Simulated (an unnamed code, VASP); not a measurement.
# PtSeS in two plane-wave programs

One calculation is typed for both programs; each brings its own data sets. How far apart do they land? The cell is taken from a series of runs on this material, whose earlier steps may have relaxed, scaled, displaced or heated it; both programs get it as it stands.

Calculated with the unnamed code; plane waves, with VASP 6.6.1 beside it; PBEsol.

### Step 1. Set-up

The cell holds 3 atoms: 1 Pt, 1 S and 1 Se. Its edges and angles: a = 3.616 Å, b = 3.616 Å, c = 30.000 Å, α = 90.0°, β = 90.0°, γ = 120.0°. Vacuum lies along c.

### Step 2. The unnamed code: zone-centre phonons, PBEsol, pair 1

The unnamed code runs on its PAW soft_1 files.

Second derivatives magnify differences that forces hide, and they need a tight electronic threshold.

File input.yaml:

```yaml
crystal:
  lattice:
    - [3.6159816608, 0.0, 0.0]
    - [-1.8079908304, 3.1315319779, 0.0]
    - [0.0, 0.0, 30.0]
  atoms:
    - { symbol: Pt, position: [0.0, 0.0, 0.3337077717] }
    - { symbol: S, position: [0.3333333333, 0.6666666667, 0.373437512] }
    - { symbol: Se, position: [0.6666666667, 0.3333333333, 0.289521383] }
  periodic: [true, true, false]
kpoints:
  mp_grid: { grid: [9, 9, 1] }
hamiltonian:
  xc: pbesol
  pseudopotentials: { kind: paw, paw: { folder: soft_1 }, xc_functional: pbe }
scf:
  occupations: { method: fixed }
output:
  eigenvalues: true
phonons:
  method: dfpt
```

Command:

```console
$ dft run input.yaml --threads 4 --pin off --max-ram 16384MiB --backend cpu --events-out ev --progress --plain --runs-dir out
```

Numbers of over 12 decimals in the logs are rounded to 6 here.

What it wrote:

```text
Engine: dft, aarch64-unknown-linux-gnu
Pseudopotentials: kind: paw
Pseudopotential: Pt, paw, valence charge 18, recommended cutoff 420 eV (normal), soft_1/Pt.paw
Pseudopotential: S, paw, valence charge 6, recommended cutoff 420 eV (normal), soft_1/S.paw
Pseudopotential: Se, paw, valence charge 16, recommended cutoff 420 eV (normal), soft_1/Se.paw
Functional definition: PBEsol
  exchange = pbesol_x
  correlation = pbesol_c
Crystal: 3 atoms, lattice volume = 339.707 Å³
Basis set: ecut = 420 eV, 6569 PW (Γ), exchange–correlation on 50×50×432 points (8 copies of the dense FFT grid, shifted against one another)
Bands: 24, of which v1, the nominal top of the filled ones, is band 20 counted from 1 (19 counted from 0)
Symmetry: 6 space group operations
k-points: 25 of 81 (irreducible under 2 space group operations, time reversal used)
Non-local potential: Pt, projectors of the file, l = 0: 3, l = 1: 2, l = 2: 2, l = 3: 1
Non-local potential: S, projectors of the file, l = 0: 2, l = 1: 2, l = 2: 1
Non-local potential: Se, projectors of the file, l = 0: 2, l = 1: 2, l = 2: 3, l = 3: 1
PAW form: soft (Blöchl's): semilocal exchange-correlation on the pseudo side does not see the compensation charge
PAW frozen core: Pt, regenerated for the run's functional, and the local potential with it (the file was generated under x = pbe(κ = 0.804, μ = 0.219515), c = pbe(β = 0.066725))
PAW frozen core: S, regenerated for the run's functional, and the local potential with it (the file was generated under x = pbe(κ = 0.804, μ = 0.219515), c = pbe(β = 0.066725))
PAW frozen core: Se, regenerated for the run's functional, and the local potential with it (the file was generated under x = pbe(κ = 0.804, μ = 0.219515), c = pbe(β = 0.066725))
PAW one-centre angular grid: Pt, 590 points (default); XC on 64 Gauss nodes
PAW one-centre angular grid: S, 110 points (default); XC on 64 Gauss nodes
PAW one-centre angular grid: Se, 590 points (default); XC on 64 Gauss nodes
Initial density: superposition of atomic densities (neutral atoms: chi_scale 0, normalization atom)
Initial wavefunctions: pseudopotential atomic-orbital guess
Functional: x = pbesol(κ = 0.804, μ = 0.123457), c = pbesol(β = 0.046)
SCF iter   1: F=—  HF=-18696.724430 eV  |F-HF|=—  |Δ(HF+E_count)|=         —  Δρ=3.77e-2  dr2=5.66e0  ethr=3.10e-3  ⟨swp⟩=6.9  Hψ=3133  notcnv=0  defer=49
preconditioner: auto → Resta (q_TF=auto, 1.910 Å⁻¹)  ε∞=2.1  [insulator: Δε(μ)=1.693 eV  Ē_g=9.122 eV  n_scr=18 (ndim 8)  ℏωp=9.4 eV  f_vac=0.789  ε∞_Penn≈2.1  vacuum switching on, ρ_ref=6.0e-3 e/Å³]
SCF iter   2: F=—  HF=-18696.321981 eV  |F-HF|=—  |Δ(HF+E_count)|=   4.02e-1  Δρ=2.35e-2  dr2=4.06e0  ethr=3.10e-3  ⟨swp⟩=4.8  Hψ=1857  notcnv=0  defer=50
SCF iter   3: F=—  HF=-18695.638702 eV  |F-HF|=—  |Δ(HF+E_count)|=   6.83e-1  Δρ=9.04e-3  dr2=3.64e-1  ethr=3.10e-3  ⟨swp⟩=4.0  Hψ=1410  notcnv=0  defer=50
SCF iter   4: F=—  HF=-18695.645387 eV  |F-HF|=—  |Δ(HF+E_count)|=   6.69e-3  Δρ=6.62e-3  dr2=4.73e-1  ethr=9.11e-4  ⟨swp⟩=4.0  Hψ=1338  notcnv=0  defer=50
SCF iter   5: F=—  HF=-18695.601693 eV  |F-HF|=—  |Δ(HF+E_count)|=   4.37e-2  Δρ=1.02e-3  dr2=1.20e-2  ethr=9.11e-4  ⟨swp⟩=3.0  Hψ=827  notcnv=0  defer=50
SCF iter   6: F=—  HF=-18695.600411 eV  |F-HF|=—  |Δ(HF+E_count)|=   1.28e-3  Δρ=4.24e-4  dr2=2.18e-3  ethr=3.00e-5  ⟨swp⟩=3.9  Hψ=1297  notcnv=0  defer=50
SCF iter   7: F=—  HF=-18695.600319 eV  |F-HF|=—  |Δ(HF+E_count)|=   9.17e-5  Δρ=1.00e-4  dr2=5.92e-5  ethr=5.45e-6  ⟨swp⟩=3.4  Hψ=1244  notcnv=0  defer=50
SCF iter   8: F=—  HF=-18695.600321 eV  |F-HF|=—  |Δ(HF+E_count)|=   1.72e-6  Δρ=3.58e-5  dr2=4.21e-6  ethr=1.48e-7  ⟨swp⟩=3.3  Hψ=1369  notcnv=0  defer=50
SCF iter   9: F=—  HF=-18695.600315 eV  |F-HF|=—  |Δ(HF+E_count)|=   6.00e-6  Δρ=1.18e-5  dr2=6.84e-7  ethr=1.05e-8  ⟨swp⟩=3.1  Hψ=1218  notcnv=0  defer=50
SCF iter  10: F=—  HF=-18695.600418 eV  |F-HF|=—  |Δ(HF+E_count)|=   1.03e-4  Δρ=4.20e-6  dr2=1.85e-7  ethr=1.71e-9  ⟨swp⟩=3.2  Hψ=1250  notcnv=0  defer=50
SCF iter  11: F=—  HF=-18695.600418 eV  |F-HF|=—  |Δ(HF+E_count)|=   5.81e-9  Δρ=9.41e-7  dr2=4.58e-9  ethr=4.63e-10  ⟨swp⟩=3.8  Hψ=1321  notcnv=0  defer=50
SCF iter  12: F=—  HF=-18695.600418 eV  |F-HF|=—  |Δ(HF+E_count)|=   2.41e-9  Δρ=2.52e-7  dr2=6.78e-10  ethr=1.15e-11  ⟨swp⟩=3.6  Hψ=1407  notcnv=0  defer=50
SCF iter  13: F=—  HF=-18695.600418 eV  |F-HF|=—  |Δ(HF+E_count)|=  8.15e-10  Δρ=1.08e-7  dr2=1.35e-10  ethr=1.69e-12  ⟨swp⟩=3.8  Hψ=1263  notcnv=0  defer=50
SCF iter  14: F=-18695.600418 eV  HF=-18695.600418 eV  |F-HF|=5.09e-11  |Δ(HF+E_count)|=  2.91e-11  Δρ=1.87e-8  dr2=1.18e-12  ethr=1.00e-12  ⟨swp⟩=23.8  Hψ=6112  notcnv=0
SCF 1 converged in 14 iterations: F = -18695.600418 eV  dr2 = 1.18e-12
  greatest PAW one-centre occupation: 1.000 electrons in one spin orbital (limit 2), on the Pt atom at site 0 (counted from 0), in its partial waves of l = 0
DFPT response loops at Γ: preconditioner auto → none (the input reference at scf.mixing.eps_inf says where Resta's filter doesn't serve); β = 0.50; Broyden in place of MSR1
SCF converged after 14 iterations
Free energy (F): -18695.600418 eV
Harris-Foulkes:  -18695.600418 eV  (|F-HF|=5.09e-11)
Internal energy: -18695.600418 eV  (E = F + TS)
E sigma→0 (E₀):  -18695.600418 eV
Fermi energy:    -5.976649 eV
--- Per-component energies (eV) ---
  E_band       = -1334.540410
  E_kinetic    = 811.571189
  E_local      = -85754.213526  (includes V_loc(G=0)·N_el)
  E_nonlocal   = -111.243557
  E_hartree    = 42340.900019
  E_xc         = -403.008892
  E_vxc        = -443.015857  (∫ρ·V_xc dr)
  E_paw        = -12024.474902  (= ΣΔE_a)
  E_vpaw       = -519.439494  (= ΣTr[D̂ρ^β])
  E_aug_tail   = 0.000769  (compensation charges beyond the density's cutoff)
  E_ewald      = 36443.511050
  E_core_change = 1.357432  (= ΣΔE_core)
  E_smearing   = -0.000000  (= −TS)
  E_closure    = -0.000000  (closes the sum)
  Σ components = -18695.600418   (vs F -18695.600418, Δ=0.00e0)
--- Band table (eV; the first three rows and the last of 25) ---
  k-point 0: bands = [... 16 lower, -7.1946, -6.5942, -6.1456, -6.1456, -2.8252, -2.8252, -1.1475, -0.4200]
  k-point 1: bands = [... 16 lower, -7.5910, -6.5389, -6.1200, -6.0151, -3.6169, -3.0313, -0.8010, -0.0247]
  k-point 2: bands = [... 16 lower, -8.1471, -6.4730, -6.2973, -6.0805, -4.4619, -3.2740, -0.1580, 0.1590]
  k-point 24: bands = [... 16 lower, -8.2322, -7.6742, -7.2876, -6.1863, -4.3307, -3.6217, 0.4253, 1.0285]
--- Phonons (Γ-DFPT): 6 representative perturbations + reference, on 25 of 81 k-points (Σ response iterations 33) ---
  k mesh reduced under 2 symmetry operations, with k and −k counted as one. Each operation leaves every solved perturbation unchanged. A smaller set is not used because it would not reduce the number of displacements times k-points to solve
  ASR residual: 3.569e-5 → 0.000e0 eV/Å²; symmetrization residual: 1.546e-5 eV/Å²
  ASR residual per site (eV/Å²): 9.36e-6 3.57e-5 1.27e-5
  Γ frequencies (cm⁻¹): 0.00 0.00 0.00 208.86 208.86 224.10 295.20 295.20 319.88
  non-analytic LO–TO correction: not included (Born effective charges unavailable; polar crystals: no LO–TO splitting at Γ)
```

The job ended after 49 s (4 threads of Arm Neoverse V2, shared host; peak memory 1.2 GiB).

The column dr2 measures how far the density is from self-consistency, as an energy; F and HF (Harris–Foulkes) agree once it is small.

(Continued in part 2 of 3.)

[Lines on the potential files, build, host, timing and source positions are cut from VASP's logs without a mark.]

[Logs are printed without paths, hosts, clocks, repeated set-up lines and the standing remarks that a program may print on its own settings, such as how far it seeks lower states.]

[Hosts, paths, dates, database ids (printed as entryN), source tags and the programs' standing remarks are cut or masked in the printed files.]

[VASP runs that did not converge can be left out without a line of their own.]
